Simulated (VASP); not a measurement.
# LuCuSe2 (CuAu-ordered zincblende type (invented)) in VASP: a series of runs, part 2 of 2

VASP 6.6.1.

### Step 4. Single point, PBEsol (strain xx of -0.005, then relaxed in part)

INCAR reads:

```
PREC     = Accurate       # precision mode
ENCUT    = 520            # plane-wave cutoff, eV
EDIFF    = 1E-6           # SCF threshold, eV
ISMEAR   = 0              # smearing method
SIGMA    = 0.01           # smearing width, eV
LREAL    = F              # projectors in reciprocal space
LASPH    = T              # aspherical terms in the spheres
NELM     = 80             # most SCF steps
ALGO     = Normal         # electronic algorithm
ISIF     = 2              # what is computed and relaxed
LWAVE    = F              # write WAVECAR
LCHARG   = F              # write CHGCAR
GGA      = PS             # functional
NBANDS   = 32             # bands
```

KPOINTS reads:

```
regular mesh
0
Gamma
  6 6 4
```

POSCAR reads:

```
LuCuSe2
1.0
    4.1941894792      0.0000000000      0.0000000000
    0.0000000000      4.2152658082      0.0000000000
    0.0000000000      0.0000000000      5.6384980061
Cu Lu Se
1 1 2
Direct
    0.0000000000      0.0000000000      0.0004652349
    0.5000000000      0.5000000000      0.5005772034
    0.0000000000      0.5000000000      0.2143803986
    0.5000000000      0.0000000000      0.7845771631
```

Potentials or basis: VASP PAW PBE potentials, release 64 (Cu, Lu, Se).

Launch:

```
$ cat potpaw_PBE.64/Cu/POTCAR potpaw_PBE.64/Lu/POTCAR potpaw_PBE.64/Se/POTCAR > POTCAR
$ mpirun -np 1 vasp_std > vasp.out
```

OUTCAR:

```text
PREC = Accurate
   ENCUT = 520
   EDIFF = 1E-6
   ISMEAR = 0
   LREAL = F
   LASPH = T
   NELM = 80
   ISIF = 2
   GGA = PS

 ion  position               nearest neighbor table
   1  0.000  0.000  0.000-   4 2.42   4 2.42   3 2.43   3 2.43
   2  0.500  0.500  0.501-   3 2.65   3 2.65   4 2.65   4 2.65
   3  0.000  0.500  0.214-   1 2.43   1 2.43   2 2.65   2 2.65
   4  0.500  0.000  0.785-   1 2.42   1 2.42   2 2.65   2 2.65

  LATTYP: Found a simple orthorhombic cell.
 ALAT       =     4.1941894792
 B/A-ratio  =     1.0050251256
 C/A-ratio  =     1.3443593891

  Lattice vectors:

 A1 = (   4.1941894792,   0.0000000000,   0.0000000000)
 A2 = (   0.0000000000,   4.2152658082,   0.0000000000)
 A3 = (   0.0000000000,   0.0000000000,   5.6384980061)

Analysis of symmetry for initial positions (statically):
=====================================================================
 Subroutine PRICEL returns:
 Original cell was already a primitive cell.

 Routine SETGRP: Setting up the symmetry group for a
 simple orthorhombic supercell.

 Subroutine GETGRP returns: Found  4 space group operations
 (whereof  4 operations were pure point group operations)
 out of a pool of  8 trial point group operations.

The static configuration has the point symmetry C_2v.

Analysis of symmetry for dynamics (positions and initial velocities):
=====================================================================
 Subroutine PRICEL returns:
 Original cell was already a primitive cell.

 Routine SETGRP: Setting up the symmetry group for a
 simple orthorhombic supercell.

 Subroutine GETGRP returns: Found  4 space group operations
 (whereof  4 operations were pure point group operations)
 out of a pool of  8 trial point group operations.

[... 120 lines left out ...]
   EFERMI_NEDOS =   21; number of points for ismear=-14 and -15
   IALGO  =     38    algorithm
   IMIX   =      4    mixing-type and parameters
     AMIX     =   0.40;   BMIX     =  1.00
     AMIX_MAG =   1.60;   BMIX_MAG =  1.00
  volume/ion in A,a.u.               =      24.92       168.18
  Fermi-wavevector in a.u.,A,eV,Ry     =   1.283147  2.424796 22.401535  1.646466
  Thomas-Fermi vector in A             =   2.415417
   LORBIT       =      0    0 simple, 1 ext, 2 COOP (PROOUT), +10 PAW based schemes
   GGA     = PS    functional components
   LHFCALC =     F    Hartree Fock is set to
   AEXX    =    0.0000 exact exchange contribution
   IVDW    =     0    specifies the selected vdW correction
   LEPSILON=     F    determine dielectric tensor
   LRPA    =     F    only Hartree local field effects (RPA)
 non-spin polarized calculation
 Gauss-broadening in eV      SIGMA  =   0.01
  energy-cutoff  :      520.00
  volume of cell :       99.69
 maximum number of plane-waves:      2697
 NGX is ok and might be reduce to    32
   NGX = 15   NGY = 15   NGZ = 21

 number of electron      48.0000009 magnetization

 Free energy of the ion-electron system (eV)
  ---------------------------------------------------
  ext. energy  EPLUGINS =         0.00000000
  ---------------------------------------------------
  free energy    TOTEN  =       -20.72557996 eV

  energy without entropy =      -20.72557996  energy(sigma->0) =      -20.72557996

 E-fermi :   2.7165     XC(G=0):  -9.6730

 val. band max:        2.5987383465   @ k =   0.0000   0.0000   0.5000
 cond. band min:       3.6627789748   @ k =   0.0000   0.0000   0.0000
 fundamental gap:      1.0640406283
 Fermi energy:         2.7165183782

 k-point     1 :       0.0000    0.0000    0.0000
  band No.  band energies     occupation
      1     -53.6192      2.00000
      2     -24.3556      2.00000
      3     -24.3142      2.00000
      4     -24.3135      2.00000
      5     -10.7709      2.00000
      6      -9.7382      2.00000
[... 829 lines left out ...]
     31       7.8131      0.00000
     32       9.7875      0.00000

 [... further k-points ...]

------------------------ aborting loop because EDIFF is reached ----------------------------------------

  FORCE on cell =-STRESS in cart. coord.  units (eV):
  Direction    XX          YY          ZZ          XY          YZ          ZX
  --------------------------------------------------------------------------------------
  -------------------------------------------------------------------------------------
  Total        0.4852896      0.3422675      0.3673722      0.0000000      0.0000000      0.0000000
  in kB        7.7996505      5.5009762      5.9044636      0.0000000      0.0000000      0.0000000
  external PRESSURE =       6.4016968 kB  Pullay stress =       0.0000000 kB

 VOLUME and BASIS-vectors are now :
 -----------------------------------------------------------------------------
  energy-cutoff  :      520.00
  volume of cell :       99.69
      direct lattice vectors                 reciprocal lattice vectors
     4.194189479  0.000000000  0.000000000     0.238425089  0.000000000  0.000000000
     0.000000000  4.215265808  0.000000000     0.000000000  0.237232964  0.000000000
     0.000000000  0.000000000  5.638498006     0.000000000  0.000000000  0.177352195

 POSITION                                       TOTAL-FORCE (eV/Angst)
 -----------------------------------------------------------------------------------
      0.00000      0.00000      0.00262         0.000000      0.000000      0.002152
      2.09709      2.10763      2.82250         0.000000      0.000000     -0.000680
      0.00000      2.10763      1.20878         0.000000      0.000000     -0.012215
      2.09709      0.00000      4.42384         0.000000      0.000000      0.010742
 -----------------------------------------------------------------------------------
    total drift:                                0.000000     -0.000000      0.000662

  FREE ENERGIE OF THE ION-ELECTRON SYSTEM (eV)
  ---------------------------------------------------
  free  energy   TOTEN  =       -20.7255799551 eV

  energy  without entropy=      -20.7255799551  energy(sigma->0) =      -20.72557996
```

OSZICAR:

```text
N       E                     dE             d eps       ncg     rms          rms(c)
DAV:   1     0.357984295555E+03    0.35798E+03   -0.19353E+04  4208   0.406E+03
DAV:   2     0.284084525425E+02   -0.32958E+03   -0.31049E+03  3288   0.600E+02
DAV:   3    -0.179024681112E+02   -0.46311E+02   -0.44009E+02  4048   0.147E+02
DAV:   4    -0.218954462368E+02   -0.39930E+01   -0.39397E+01  5000   0.384E+01
DAV:   5    -0.221519806777E+02   -0.25653E+00   -0.25595E+00  4512   0.757E+00    0.105E+01
DAV:   6    -0.222761088533E+02   -0.12413E+00   -0.20124E+01  5024   0.831E+01    0.821E+00
DAV:   7    -0.206794241222E+02    0.15967E+01   -0.56474E+00  4136   0.751E+01    0.340E+00
DAV:   8    -0.208132278880E+02   -0.13380E+00   -0.25775E+00  4976   0.248E+01    0.273E+00
DAV:   9    -0.207428837456E+02    0.70344E-01   -0.90739E-01  4440   0.202E+01    0.104E+00
DAV:  10    -0.207252808078E+02    0.17603E-01   -0.10684E-01  4912   0.760E+00    0.286E-01
DAV:  11    -0.207253699463E+02   -0.89139E-04   -0.16438E-02  5200   0.164E+00    0.103E-01
DAV:  12    -0.207256889821E+02   -0.31904E-03   -0.25747E-03  5016   0.685E-01    0.891E-02
DAV:  13    -0.207255685491E+02    0.12043E-03   -0.67380E-04  5168   0.511E-01    0.303E-02
DAV:  14    -0.207255799488E+02   -0.11400E-04   -0.13979E-04  4840   0.999E-02    0.749E-03
DAV:  15    -0.207255799551E+02   -0.63519E-08   -0.76237E-06  4440   0.274E-02
   1 F= -.20725580E+02 E0= -.20725580E+02  d E =-.222404E-64
```

It took 91 s on 1 thread of Intel Xeon Platinum 8488C (Sapphire Rapids), shared host; peak memory 0.32 GiB.

What came out:

```yaml
Free_energy: -20.7256 eV
Pressure: 0.6 GPa
Largest_force: 0.012 eV/Å
Band_gap_on_the_k_mesh: 1.06 eV (least direct gap 1.43 eV)
```

Forces in eV/Å, atoms in the order of the input:
```
Cu   0.000  0.000  0.002
Lu   0.000  0.000 -0.001
Se   0.000  0.000 -0.012
Se   0.000  0.000  0.011
```

Caveat: the cell differs from its parent crystal (strain xx of -0.005, then relaxed in part); the PAW data sets were made with another functional, which shifts forces and pressure a little; spin-orbit coupling is left out, which moves the levels of the heavy elements. A k mesh can miss the band edges.

### Step 5. Overview

```csv
cell,gap on the mesh (eV),pressure (GPa),largest force (eV/Å)
"a = 4.194, b = 4.194, c = 5.610 Å, 4 atoms",1.10,1.3,0.01
"a = 4.215, b = 4.215, c = 5.610 Å, 4 atoms",1.09,0.6,0.01
"a = 4.194, b = 4.215, c = 5.638 Å, 4 atoms",1.06,0.6,0.01
```

Alike in all rows: task single point; level PBEsol; potentials or basis VASP PAW PBE potentials, release 64 (Cu, Lu, Se); no spin polarisation; k mesh 6 × 6 × 4; cutoff (eV) 520; smearing gaussian 0.01 eV.

Caveats: the PAW data sets were made with another functional, which shifts forces and pressure a little; spin-orbit coupling is left out, which moves the levels of the heavy elements.

Absolute energies hang on the potentials; compare differences alone.
